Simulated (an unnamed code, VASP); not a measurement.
# SnGe in two plane-wave programs

One calculation is typed for both programs; each brings its own data sets. How far apart do they land? The cell is generated by rule, not measured, and may not be a known phase. The cell is taken from a series of runs on this material, whose earlier steps may have relaxed, scaled, displaced or heated it; both programs get it as it stands.

Calculated with the unnamed code; plane waves, with VASP 6.6.1 beside it; LDA.

The structure was built from a prototype and need not be the compound's stable phase.

### 1. The starting structure

The structure is orthorhombic, space group Pmma (No. 51). The conventional cell has a = 4.296 Å, b = 4.296 Å, c = 12.150 Å, α = 90.00°, β = 90.00°, γ = 90.00°. Ge has 2 Ge at 2.63 Å and 2 Sn at 2.63 Å nearest. Ge has 4 Ge at 2.63 Å nearest. Nearest to Sn lie 2 Sn at 2.63 Å and 2 Ge at 2.63 Å. Nearest to Sn lie 4 Sn at 2.63 Å. Farther neighbours are not listed.

### 2. VASP: relaxation of cell and atoms, LDA

The relaxed volume is the usual yardstick between codes: in a stiff, nearly cubic crystal its relative difference is about their pressure difference at one cell divided by the bulk modulus.

Lines of VASP's logs that name or quote its potential files are left out.

Input file INCAR:

```
SYSTEM = SnGe
PREC = Accurate
ENCUT = 500
EDIFF = 1E-07
NELM = 120
ISMEAR = 0
SIGMA = 0.02
LREAL = .FALSE.
ALGO = Normal
GGA = CA
NBANDS = 69
LORBIT = 11
LWAVE = .FALSE.
LCHARG = .FALSE.
ISIF = 3
IBRION = 2
NSW = 80
EDIFFG = -0.005
LASPH = .TRUE.
GGA_COMPAT = .FALSE.
NELMIN = 4
KPAR = 2
```

Input file POSCAR:

```
SnGe
1.0
    4.2956700000      0.0000000000      0.0000000000
    0.0000000000      4.2956700000      0.0000000000
    0.0000000000      0.0000000000     12.1500000000
Ge Sn
4 4
Direct
    0.0000000000      0.0000000000      0.0000000000
    0.5000000000      0.0000000000      0.1250000000
    0.5000000000      0.5000000000      0.2500000000
    0.0000000000      0.5000000000      0.3750000000
    0.0000000000      0.0000000000      0.5000000000
    0.5000000000      0.0000000000      0.6250000000
    0.5000000000      0.5000000000      0.7500000000
    0.0000000000      0.5000000000      0.8750000000
```

Input file KPOINTS:

```
Automatic mesh
0
Gamma
8 8 3
0 0 0
```

Potentials, in the order of the species: Ge_d and Sn_d (LDA family, release 64).

Launch:

```bash
> mpirun -np 2 vasp_std
```

Numbers of over 12 decimals in the logs are rounded to 6 here.

Output:

```text
[banner, memory and clock lines left out]
running    2 mpi-ranks, on    1 nodes
 distrk:  each k-point on    1 cores,    2 groups
 distr:  one band on    1 cores,    1 groups

 POSCAR found type information on POSCAR GeSn
 POSCAR found :  2 types and       8 ions
 LDA part: xc-table for (Slater(with rela. corr.)+CA(PZ))
 , standard interpolation
 POSCAR, INCAR and KPOINTS ok, starting setup
 FFT: planning ... GRIDC
 FFT: planning ... GRID_SOFT
 FFT: planning ... GRID
 WAVECAR not read
 entering main loop
       N       E                     dE             d eps       ncg     rms          rms(c)
DAV:   1     0.136610076418E+04    0.13661E+04   -0.51998E+04  8103   0.341E+03
DAV:   2     0.284161389972E+03   -0.10819E+04   -0.10418E+04  6900   0.981E+02
DAV:   3    -0.844609147822E+01   -0.29261E+03   -0.28348E+03  7090   0.285E+02
DAV:   4    -0.369222123005E+02   -0.28476E+02   -0.27962E+02  7934   0.993E+01
DAV:   5    -0.378996785394E+02   -0.97747E+00   -0.97276E+00  7702   0.200E+01    0.725E+00
DAV:   6    -0.375004497098E+02    0.39923E+00   -0.50581E-01 10887   0.534E+00    0.402E+00
DAV:   7    -0.373048087359E+02    0.19564E+00   -0.35763E-01  7774   0.356E+00    0.358E-01
DAV:   8    -0.373066914922E+02   -0.18828E-02   -0.42019E-02  7889   0.293E+00    0.237E-01
DAV:   9    -0.373071047675E+02   -0.41328E-03   -0.46175E-03  8467   0.859E-01    0.135E-01
DAV:  10    -0.373073131645E+02   -0.20840E-03   -0.11308E-03  8870   0.279E-01    0.328E-02
DAV:  11    -0.373073369493E+02   -0.23785E-04   -0.13562E-04 10025   0.104E-01    0.169E-02
DAV:  12    -0.373073390356E+02   -0.20863E-05   -0.17070E-05 10491   0.732E-02    0.702E-03
DAV:  13    -0.373073388819E+02    0.15371E-06   -0.44136E-06  8374   0.592E-02    0.272E-03
DAV:  14    -0.373073397951E+02   -0.91315E-06   -0.10074E-05  7433   0.212E-02    0.107E-03
DAV:  15    -0.373073398217E+02   -0.26583E-07   -0.31409E-07  5734   0.499E-03
   1 F= -.37307340E+02 E0= -.37307176E+02  d E =-.373073E+02
[... from here on, the cycles between the ionic steps are left out ...]
   2 F= -.37579922E+02 E0= -.37579792E+02  d E =-.272582E+00
   3 F= -.37621034E+02 E0= -.37620922E+02  d E =-.313694E+00
   8 F= -.38100948E+02 E0= -.38100728E+02  d E =-.107270E-01
   9 F= -.38101028E+02 E0= -.38100823E+02  d E =-.108070E-01
  10 F= -.38102240E+02 E0= -.38102060E+02  d E =-.121157E-02
  11 F= -.38102260E+02 E0= -.38102086E+02  d E =-.123160E-02
  12 F= -.38102263E+02 E0= -.38102088E+02  d E =-.123467E-02
  13 F= -.38102443E+02 E0= -.38102282E+02  d E =-.179987E-03
  14 F= -.38102460E+02 E0= -.38102304E+02  d E =-.196771E-03
  15 F= -.38102565E+02 E0= -.38102440E+02  d E =-.105626E-03
  16 F= -.38102595E+02 E0= -.38102485E+02  d E =-.135296E-03
 curvature:  -1.48 expect dE=-0.121E-03 dE for cont linesearch -0.209E-05
 trial: gam= 0.59987 g(F)=  0.507E-04 g(S)=  0.310E-04 ort = 0.158E-04 (trialstep = 0.131E+01)
 search vector abs. value=  0.164E-03
 bond charge predicted
       N       E                     dE             d eps       ncg     rms          rms(c)
DAV:   1    -0.381028930651E+02   -0.29826E-03   -0.57225E-02  8116   0.106E+00    0.105E-01
DAV:   2    -0.381027944684E+02    0.98597E-04   -0.18626E-03  9195   0.371E-01    0.643E-02
DAV:   3    -0.381026558191E+02    0.13865E-03   -0.23314E-04 10755   0.146E-01    0.147E-02
DAV:   4    -0.381026645043E+02   -0.86852E-05   -0.13474E-04  7546   0.763E-02    0.642E-03
DAV:   5    -0.381026642363E+02    0.26798E-06   -0.93187E-06  7918   0.297E-02    0.439E-03
DAV:   6    -0.381026641060E+02    0.13031E-06   -0.10871E-06  7771   0.291E-02    0.167E-03
DAV:   7    -0.381026640881E+02    0.17870E-07   -0.26569E-07  5617   0.802E-03
  17 F= -.38102664E+02 E0= -.38102572E+02  d E =-.692593E-04
 trial-energy change:   -0.000069  1 .order   -0.000066   -0.000119   -0.000012
 step:   1.4296(harm=  1.4555)  dis= 0.00216  next Energy=   -38.102665 (dE=-0.698E-04)
 reached required accuracy - stopping structural energy minimisation
```

Hardware: 2 MPI ranks of Intel Xeon 6975P-C (Granite Rapids), shared host.

From OUTCAR (step 2):

```text
ion  position               nearest neighbor table
   1  0.000  0.000  0.000-   2 2.63   8 2.63   8 2.63   2 2.63
   2  0.500  0.000  0.125-   1 2.63   3 2.63   3 2.63   1 2.63
   3  0.500  0.500  0.250-   2 2.63   4 2.63   2 2.63   4 2.63
   4  0.000  0.500  0.375-   3 2.63   5 2.63   5 2.63   3 2.63
   5  0.000  0.000  0.500-   4 2.63   6 2.63   4 2.63   6 2.63
   6  0.500  0.000  0.625-   5 2.63   7 2.63   7 2.63   5 2.63
   7  0.500  0.500  0.750-   6 2.63   8 2.63   6 2.63   8 2.63
   8  0.000  0.500  0.875-   1 2.63   7 2.63   1 2.63   7 2.63

  LATTYP: Found a simple tetragonal cell.
 ALAT       =     4.2956700000
 C/A-ratio  =     2.8284295581

 Subroutine GETGRP returns: Found  8 space group operations
 (whereof  4 operations were pure point group operations)

The static configuration has the point symmetry C_2v.
 The point group associated with its full space group is D_2h.

 Found     50 irreducible k-points:

   k-points           NKPTS =     50   k-points in BZ     NKDIM =     50   number of bands    NBANDS=     69

   dimension x,y,z NGX =    32 NGY =   32 NGZ =   90
   dimension x,y,z NGXF=    64 NGYF=   64 NGZF=  180

   ENCUT  =  500.0 eV  36.75 Ry    6.06 a.u.   7.83  7.83 22.15*2*pi/ulx,y,z

   NELECT =     112.0000    total number of electrons

 k-points in reciprocal lattice and weights: Automatic mesh
   0.00000000  0.00000000  0.00000000       0.005
   0.12500000  0.00000000  0.00000000       0.010
   0.00000000  0.12500000  0.00000000       0.010
   0.25000000  0.00000000  0.00000000       0.010
   0.00000000  0.25000000  0.00000000       0.010
   0.37500000  0.00000000  0.00000000       0.010
   0.00000000  0.37500000  0.00000000       0.010
   0.50000000  0.00000000  0.00000000       0.005
   0.00000000  0.50000000  0.00000000       0.005
[...]
-0.37500000  0.50000000  0.33333333       0.021
   0.50000000  0.50000000  0.33333333       0.010

 average (electrostatic) potential at core
       1 -74.8530       2 -74.9601       3 -74.9601       4 -74.8530       5-101.4502
       6-101.3860       7-101.3860       8-101.4502

 E-fermi :   5.2328

 k-point     1 :       0.0000    0.0000    0.0000
  band No.  band energies     occupation
    ...
     51       3.5173      2.00000
     52       3.7610      2.00000
     53       3.8801      2.00000
     54       4.6109      2.00000
     55       5.2317      1.06442
     56       5.4392      0.00000
     57       5.5433      0.00000
     58       5.5564      0.00000
     59       5.5798      0.00000
     60       6.6345      0.00000
    ...

 k-point     2 :       0.1250    0.0000    0.0000
  band No.  band energies     occupation
    ...
     51       3.4235      2.00000
     52       3.5869      2.00000
     53       3.7190      2.00000
     54       3.8276      2.00000
     55       4.8216      2.00000
     56       5.3563      0.00000
     57       5.8218      0.00000
     58       6.1104      0.00000
     59       6.2738      0.00000
     60       6.9804      0.00000
    ...

 k-point     3 :       0.0000    0.1250    0.0000
  band No.  band energies     occupation
    ...
     51       3.3234      2.00000
     52       3.3777      2.00000
     53       3.5014      2.00000
     54       3.9638      2.00000
     55       4.8107      2.00000
     56       5.4867      0.00000
     57       5.7874      0.00000
     58       5.8451      0.00000
     59       6.3874      0.00000
     60       7.1124      0.00000
    ...

  Total       -0.0271528      0.0088160     -0.0062274      0.0000000      0.0000000      0.0000000
  in kB       -0.1953534      0.0634276     -0.0448034      0.0000000      0.0000000      0.0000000
  external PRESSURE =      -0.0589097 kB  Pullay stress =       0.0000000 kB

  energy-cutoff  :      500.00
  volume of cell :      222.69
      direct lattice vectors                 reciprocal lattice vectors
     4.279515516  0.000000000  0.000000000     0.233671311  0.000000000  0.000000000
     0.000000000  4.275663245  0.000000000     0.000000000  0.233881843  0.000000000
     0.000000000  0.000000000 12.170433479     0.000000000  0.000000000  0.082166342

 POSITION                                       TOTAL-FORCE (eV/Angst)
 -----------------------------------------------------------------------------------
      0.00000      0.00000      0.30873         0.000000      0.000000     -0.003814
      2.13976      0.00000      1.62167         0.000000      0.000000     -0.001230
      2.13976      2.13783      2.94224         0.000000      0.000000      0.001230
      0.00000      2.13783      4.25518         0.000000      0.000000      0.003814
      0.00000      0.00000      5.77551         0.000000      0.000000      0.004005
      2.13976      0.00000      7.50698         0.000000      0.000000     -0.004390
      2.13976      2.13783      9.22736         0.000000      0.000000      0.004390
      0.00000      2.13783     10.95883         0.000000      0.000000     -0.004005
 -----------------------------------------------------------------------------------
    total drift:                                0.000000      0.000000      0.000249

  FREE ENERGIE OF THE ION-ELECTRON SYSTEM (eV)
  ---------------------------------------------------
  free  energy   TOTEN  =       -38.1026640881 eV

  energy  without entropy=      -38.1024797813  energy(sigma->0) =      -38.10257193

 reached required accuracy - stopping structural energy minimisation

 total charge
# of ion       s       p       d       tot
------------------------------------------
    1        1.159   1.203  10.008  12.370
    2        1.160   1.171  10.014  12.345
    3        1.160   1.171  10.014  12.345
    4        1.159   1.203  10.008  12.370
    5        1.168   1.271   9.982  12.421
    6        1.172   1.292   9.975  12.439
    7        1.172   1.292   9.975  12.439
    8        1.168   1.271   9.982  12.421
--------------------------------------------------
tot          9.317   9.874  79.960  99.151

[... 3 further parts left out ...]
```

CONTCAR:

```
SnGe
   1.00000000000000
     4.2795155155981135    0.0000000000000000    0.0000000000000000
     0.0000000000000000    4.2756632453436820    0.0000000000000000
     0.0000000000000000    0.0000000000000000   12.1704334785631101
  Ge              Sn
     4     4
Direct
     0.0000000000000000    0.0000000000000000    0.0253674941766807
     0.5000000000000000    0.0000000000000000    0.1332467761932724
     0.5000000000000000    0.5000000000000000    0.2417532238067276
     0.0000000000000000    0.5000000000000000    0.3496325058233193
     0.0000000000000000    0.0000000000000000    0.4745526514400150
     0.5000000000000000    0.0000000000000000    0.6168213161315803
     0.5000000000000000    0.5000000000000000    0.7581786838684197
     0.0000000000000000    0.5000000000000000    0.9004473485599848
```

The run keeps the 8 symmetry operations of its start, so it cannot find a distortion of lower symmetry.

(Part 1 of 2 ends here.)

[Lines on the potential files, build, host, timing and source positions are cut from VASP's logs without a mark.]

[Logs are printed without paths, hosts, clocks, repeated set-up lines and the standing remarks that a program may print on its own settings, such as how far it seeks lower states.]

[Hosts, paths, dates, database ids (printed as entryN), source tags and the programs' standing remarks are cut or masked in the printed files.]

[VASP runs that did not converge can be left out without a line of their own.]
